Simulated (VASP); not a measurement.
# CsLiH2 (alpha-NaFeO2 type (invented)) (R-3m) in VASP: further runs

Runs on CsLiH2 (alpha-NaFeO2 type (invented)). Level: PBEsol. Tasks: single point, relaxation of the atoms.

Everything below comes from runs of VASP 6.6.1. Logs are shortened: lines on timing, memory, paths and dates and some standing lists are left out, and cuts for length are marked.

## Step 1: The cell of the first run

Symmetry: R-3m, No. 166, trigonal system. Conventional cell: a = 3.619 Å, b = 3.619 Å, c = 19.152 Å, α = 90.00°, β = 90.00°, γ = 120.00°. Within 3.1 Å of Li (site symmetry -3m) lie 6 H at 2.37 Å. Cs (site symmetry -3m) has 6 H at 2.94 Å and 6 Cs at 3.62 Å and 6 Li at 3.82 Å within 3.9 Å. Within 3.1 Å of H (site symmetry 3m) lie 3 Li at 2.37 Å and 3 Cs at 2.94 Å and 3 H at 3.06 Å.

## Step 2: Single point, PBEsol (strain hydro of +0.005, then relaxed in part)

Contents of INCAR:

```
SYSTEM = CsLiH2
ALGO = Normal
EDIFF = 1E-6
ENCUT = 520
GGA = PS
ISIF = 2
ISMEAR = 0
LASPH = .TRUE.
LCHARG = .FALSE.
LREAL = .FALSE.
LWAVE = .FALSE.
NBANDS = 15
NELM = 100
PREC = Accurate
SIGMA = 0.01
```

Contents of KPOINTS:

```
k-points
0
G
  6 6 6
  0 0 0
```

Contents of POSCAR:

```
CsLiH2
1.0
    1.8095708267      1.0447562040      6.3838702666
   -1.8095708267      1.0447562040      6.3838702666
    0.0000000000     -2.0895124077      6.3838702666
Li Cs H
1 1 2
Direct
    0.0000000000      0.0000000000      0.0000000000
    0.5000000000      0.5000000000      0.5000000000
    0.2749747202      0.2749747202      0.2749747202
    0.7250252798      0.7250252798      0.7250252798
```

Potentials or basis: VASP PAW PBE potentials, release 64 (Li_sv, Cs_sv, H).

Run with:

```
$ cat potpaw_PBE.64/Li_sv/POTCAR potpaw_PBE.64/Cs_sv/POTCAR potpaw_PBE.64/H/POTCAR > POTCAR
$ mpirun -np 1 vasp_std > vasp.out
```

OUTCAR:

```text
SYSTEM = CsLiH2
   EDIFF = 1E-6
   ENCUT = 520
   GGA = PS
   ISIF = 2
   ISMEAR = 0
   LASPH = .TRUE.
   LREAL = .FALSE.
   NELM = 100
   PREC = Accurate

 ion  position               nearest neighbor table
   1  0.000  0.000  0.000-
   2  0.500  0.500  0.500-
   3  0.275  0.275  0.275-
   4  0.725  0.725  0.725-

  LATTYP: Found a trigonal (rhomboedric) cell.
 ALAT       =     6.7171319537
 COS(alpha) =     0.8548512139

  Lattice vectors:

 A1 = (   1.8095708267,   1.0447562040,   6.3838702666)
 A2 = (  -1.8095708267,   1.0447562040,   6.3838702666)
 A3 = (   0.0000000000,  -2.0895124077,   6.3838702666)

Analysis of symmetry for initial positions (statically):
=====================================================================
 Subroutine PRICEL returns:
 Original cell was already a primitive cell.

 Routine SETGRP: Setting up the symmetry group for a
 trigonal (rhombohedral) supercell.

 Subroutine GETGRP returns: Found 12 space group operations
 (whereof 12 operations were pure point group operations)
 out of a pool of 12 trial point group operations.

The static configuration has the point symmetry D_3d.

Analysis of symmetry for dynamics (positions and initial velocities):
=====================================================================
 Subroutine PRICEL returns:
 Original cell was already a primitive cell.

 Routine SETGRP: Setting up the symmetry group for a
 trigonal (rhombohedral) supercell.

 Subroutine GETGRP returns: Found 12 space group operations
 (whereof 12 operations were pure point group operations)
 out of a pool of 12 trial point group operations.

The dynamic configuration has the point symmetry D_3d.

 Subroutine INISYM returns: Found 12 space group operations
 (whereof 12 operations are pure point group operations),
 and found     1 'primitive' translations

----------------------------------------------------------------------------------------

                                     Primitive cell

  volume of cell :      72.4146

  direct lattice vectors                    reciprocal lattice vectors
     1.809570827  1.044756204  6.383870267     0.276308610  0.159526850  0.052214929
    -1.809570827  1.044756204  6.383870267    -0.276308610  0.159526850  0.052214929
[... 98 lines left out ...]
   TEBEG  =    0.0;   TEEND  =   0.0 temperature during run
   PSTRESS=    0.0 pullay stress
   NELECT =      14.0000    total number of electrons
   NUPDOWN=      -1.0000    fix difference up-down
   EMIN   =  10.00;   EMAX   =-10.00  energy-range for DOS
   EFERMI =   0.00;   METHOD = LEGACY
   ISMEAR =     0;   SIGMA  =   0.01  broadening in eV -4-tet -1-fermi 0-gaus
   EFERMI_NEDOS =   21; number of points for ismear=-14 and -15
   IALGO  =     38    algorithm
   IMIX   =      4    mixing-type and parameters
     AMIX     =   0.40;   BMIX     =  1.00
     AMIX_MAG =   1.60;   BMIX_MAG =  1.00
  volume/ion in A,a.u.               =      18.10       122.17
  Fermi-wavevector in a.u.,A,eV,Ry     =   0.946620  1.788852 12.192030  0.896089
  Thomas-Fermi vector in A             =   2.074635
   LORBIT       =      0    0 simple, 1 ext, 2 COOP (PROOUT), +10 PAW based schemes
   GGA     = PS    functional components
   LHFCALC =     F    Hartree Fock is set to
   AEXX    =    0.0000 exact exchange contribution
   IVDW    =     0    specifies the selected vdW correction
   LEPSILON=     F    determine dielectric tensor
   LRPA    =     F    only Hartree local field effects (RPA)
 non-spin polarized calculation
 Gauss-broadening in eV      SIGMA  =   0.01
  energy-cutoff  :      520.00
  volume of cell :       72.41
 maximum number of plane-waves:      1980
 NGX is ok and might be reduce to    50
   NGX = 25   NGY = 25   NGZ = 25

 number of electron      14.0000003 magnetization

 Free energy of the ion-electron system (eV)
  ---------------------------------------------------
  ext. energy  EPLUGINS =         0.00000000
  ---------------------------------------------------
  free energy    TOTEN  =        -9.76242765 eV

  energy without entropy =       -9.76242765  energy(sigma->0) =       -9.76242765

 E-fermi :   0.6582     XC(G=0):  -8.2527

 val. band max:        0.5770996127   @ k =   0.5000   0.0000   0.0000
 cond. band min:       2.2200520685   @ k =   0.5000   0.5000   0.0000
 fundamental gap:      1.6429524558
 Fermi energy:         0.6582305140

 k-point     1 :       0.0000    0.0000    0.0000
  band No.  band energies     occupation
      1     -44.0809      2.00000
      2     -21.6174      2.00000
      3      -8.4468      2.00000
      4      -6.8737      2.00000
      5      -6.8737      2.00000
      6      -2.5961      2.00000
      7       0.5395      2.00000
      8       2.8583      0.00000
      9       5.9943      0.00000
     10       5.9943      0.00000
     11       8.3515      0.00000
     12       8.6977      0.00000
     13       9.4544      0.00000
     14       9.4544      0.00000
[... 401 lines left out ...]
      2     -21.0868      2.00000
      3      -9.4942      2.00000
      4      -8.0700      2.00000
      5      -7.6905      2.00000
      6      -0.8506      2.00000
      7       0.1790      2.00000
      8       3.3172      0.00000
      9       4.6637      0.00000
     10       5.2271      0.00000
     11       5.6974      0.00000
     12       6.9626      0.00000
     13       8.3754      0.00000
     14       9.2264      0.00000
     15      10.7374      0.00000

 [... further k-points ...]

------------------------ aborting loop because EDIFF is reached ----------------------------------------

  FORCE on cell =-STRESS in cart. coord.  units (eV):
  Direction    XX          YY          ZZ          XY          YZ          ZX
  --------------------------------------------------------------------------------------
  -------------------------------------------------------------------------------------
  Total       -0.0250386     -0.0250386     -0.0923481     -0.0000000     -0.0000000      0.0000000
  in kB       -0.5539803     -0.5539803     -2.0432094     -0.0000000     -0.0000000      0.0000000
  external PRESSURE =      -1.0503900 kB  Pullay stress =       0.0000000 kB

 VOLUME and BASIS-vectors are now :
 -----------------------------------------------------------------------------
  energy-cutoff  :      520.00
  volume of cell :       72.41
      direct lattice vectors                 reciprocal lattice vectors
     1.809570827  1.044756204  6.383870267     0.276308610  0.159526850  0.052214929
    -1.809570827  1.044756204  6.383870267    -0.276308610  0.159526850  0.052214929
     0.000000000 -2.089512408  6.383870267     0.000000000 -0.319053701  0.052214929

 POSITION                                       TOTAL-FORCE (eV/Angst)
 -----------------------------------------------------------------------------------
      0.00000      0.00000      0.00000        -0.000000     -0.000000      0.000000
      0.00000      0.00000      9.57581         0.000000     -0.000000     -0.000000
      0.00000      0.00000      5.26621        -0.000000      0.000000      0.007673
      0.00000      0.00000     13.88540        -0.000000     -0.000000     -0.007673
 -----------------------------------------------------------------------------------
    total drift:                               -0.000000     -0.000000      0.000000

  FREE ENERGIE OF THE ION-ELECTRON SYSTEM (eV)
  ---------------------------------------------------
  free  energy   TOTEN  =        -9.7624276456 eV

  energy  without entropy=       -9.7624276456  energy(sigma->0) =       -9.76242765
```

OSZICAR:

```text
N       E                     dE             d eps       ncg     rms          rms(c)
DAV:   1     0.637235525339E+02    0.63724E+02   -0.50142E+03   960   0.805E+02
DAV:   2    -0.544040814317E+01   -0.69164E+02   -0.63772E+02  1323   0.148E+02
DAV:   3    -0.106603285540E+02   -0.52199E+01   -0.51978E+01  1317   0.418E+01
DAV:   4    -0.108396751779E+02   -0.17935E+00   -0.17932E+00  1369   0.754E+00
DAV:   5    -0.108409609055E+02   -0.12857E-02   -0.12857E-02  1289   0.604E-01    0.433E+00
DAV:   6    -0.998998573632E+01    0.85098E+00   -0.43162E-01  1278   0.339E+00    0.199E+00
DAV:   7    -0.975269609429E+01    0.23729E+00   -0.67313E-01  1268   0.359E+00    0.664E-01
DAV:   8    -0.976826151830E+01   -0.15565E-01   -0.85641E-02  1086   0.137E+00    0.303E-01
DAV:   9    -0.976255728276E+01    0.57042E-02   -0.49266E-03  1310   0.401E-01    0.928E-02
DAV:  10    -0.976242923910E+01    0.12804E-03   -0.24148E-03  1296   0.200E-01    0.376E-02
DAV:  11    -0.976243073084E+01   -0.14917E-05   -0.12107E-04  1151   0.563E-02    0.121E-02
DAV:  12    -0.976242755483E+01    0.31760E-05   -0.83522E-06  1248   0.143E-02    0.367E-03
DAV:  13    -0.976242764564E+01   -0.90816E-07   -0.17032E-06  1086   0.639E-03
   1 F= -.97624276E+01 E0= -.97624276E+01  d E =-.203170E-32
```

Wall time 83 s (1 thread of AMD EPYC 7R43 (Zen 3), shared host); peak memory 0.31 GiB.

Results:

* Free energy: -9.7624 eV
* Largest force: 0.008 eV/Å
* Band gap on the k mesh: 1.64 eV, indirect (least direct gap 1.72 eV)

Forces on the atoms (eV/Å):
```
Li   0.000  0.000  0.000
Cs   0.000  0.000  0.000
H    0.000  0.000  0.008
H    0.000  0.000 -0.008
```

Caveat: the cell differs from its parent crystal (strain hydro of +0.005, then relaxed in part); the cutoff is under 1.25 times the usual one of these potentials, so pressure, stress and relaxed cells hold a basis-set (Pulay) error; the PAW data sets were made with another functional, which shifts forces and pressure a little; spin-orbit coupling is left out, which moves the levels of the heavy elements.

(Part 1 of 3 ends here.)
